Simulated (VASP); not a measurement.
K2PtC2 (space group P-3m1): computed properties

Computed with r2SCAN meta-GGA, VASP's PBE PAW potentials (set 64) (plane waves; VASP 6.6.1).

| Property | Value |
|---|---|
| space group | P-3m1 (164) |
| cell | a = b = 5.1330 Å, c = 5.2165 Å, α = β = 90.00°, γ = 120.00° |
| volume per atom | 23.81 Å³/atom |
| band gap (over mesh and band path) | 1.09 eV |
| smallest direct gap (over mesh and band path) | 1.13 eV |
| band-edge character without spin-orbit coupling | indirect, A to L |
| band gap with spin-orbit coupling | 0.79 eV |
| density | 4.15 g/cm³ |

```
K2PtC2
1.0
    5.13299     0.00000     0.00000
   -2.56650     4.44530     0.00000
    0.00000     0.00000     5.21654
K Pt C
2 1 2
Direct
  0.33333   0.66667   0.77811
  0.66667   0.33333   0.22189
  0.00000   0.00000   0.50000
  0.00000   0.00000   0.87867
  0.00000   0.00000   0.12133
```

Unless said otherwise, spin-orbit coupling is left out, though it shifts the bands of the heavy elements here.

The structure comes from a computed database's K2PtC2 entry (P-3m1); how it stands against other phases isn't given here. It was relaxed first. Symmetry was kept, so distortions that lower it aren't found.
